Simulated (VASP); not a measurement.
CuGeOs:

```
Cu Ge Os
1.0
     3.90889    0.00000    0.00000
    -1.95444    3.38520    0.00000
     0.00000    0.00000    3.68496
Cu Ge Os
1 1 1
Direct
  0.00000 0.00000 0.50000
  0.66667 0.33333 0.00000
  0.33333 0.66667 0.50000
```

The cell was built by a generator and needn't be a form met in nature.

```yaml
Program: VASP 6.6.1
Task: relaxation of cell and atoms
Functional: PBE
Potentials_or_basis: VASP PAW PBE potentials, release 64 (Cu, Ge_d, Os)
Cutoff: 600 eV
k_mesh: 8 × 8 × 7
Occupations: methfessel-paxton, width 0.1 eV
Spin: no spin polarisation
```

At the start: pressure 3.7 GPa; volume 16.25 Å³/atom.

Q: Where does the relaxation end?

A: Over 18 steps the energy falls by 441.6 meV/atom and the volume is 14.53 Å³/atom (-10.6 %); space group P-6m2 (No. 187, to 0.05 Å).

The path:
| step | energy change (eV) | largest force (eV/Å) | pressure (GPa) | volume (Å³) |
| --- | --- | --- | --- | --- |
| 1 | 0.0000 | 0.0000 | 3.70 | 48.76 |
| 2 | -0.6773 | 0.0000 | -12.92 | 51.04 |
| 3 | -0.6963 | 0.0000 | -14.18 | 51.23 |
| 4 | -1.1447 | 0.0000 | -8.78 | 46.69 |
| 5 | -1.2561 | 0.0000 | -2.85 | 44.37 |
| 6 | -1.0735 | 0.0000 | 21.24 | 39.65 |
| 7 | -1.2701 | 0.0000 | -0.07 | 43.61 |
| 8 | -1.2710 | 0.0000 | 0.58 | 43.40 |
| 9 | -1.2711 | 0.0000 | 1.20 | 43.24 |
| 10 | -1.2762 | 0.0000 | 0.77 | 43.38 |
| 11 | -1.3039 | 0.0000 | -0.64 | 43.77 |
| 12 | -1.3013 | 0.0000 | -2.36 | 44.45 |
| 13 | -1.3215 | 0.0000 | -2.02 | 44.10 |
| 14 | -1.3220 | 0.0000 | -1.80 | 44.07 |
| 15 | -1.3221 | 0.0000 | -1.86 | 44.07 |
| 16 | -1.3231 | 0.0000 | -1.49 | 43.97 |
| 17 | -1.3248 | 0.0000 | -0.25 | 43.67 |
| 18 | -1.3249 | 0.0000 | -0.15 | 43.60 |

Final structure:
```yaml
crystal:
  lattice:
    - [4.37130, 0.00000, 0.00000]
    - [-2.18565, 3.78565, 0.00000]
    - [0.00000, 0.00000, 2.63477]
  atoms:
    - { symbol: Cu, position: [0.00000, 0.00000, 0.50000] }
    - { symbol: Ge, position: [0.66667, 0.33333, 0.00000] }
    - { symbol: Os, position: [0.33333, 0.66667, 0.50000] }
```

The PBE cell relaxation behind this (3 atoms in its input) took 6.8 min of wall time on one MPI rank of Intel Xeon 6975P-C (Granite Rapids). The command was `mpirun -np 1 vasp_std > vasp.out`. The host was shared with other jobs, which can slow a run.
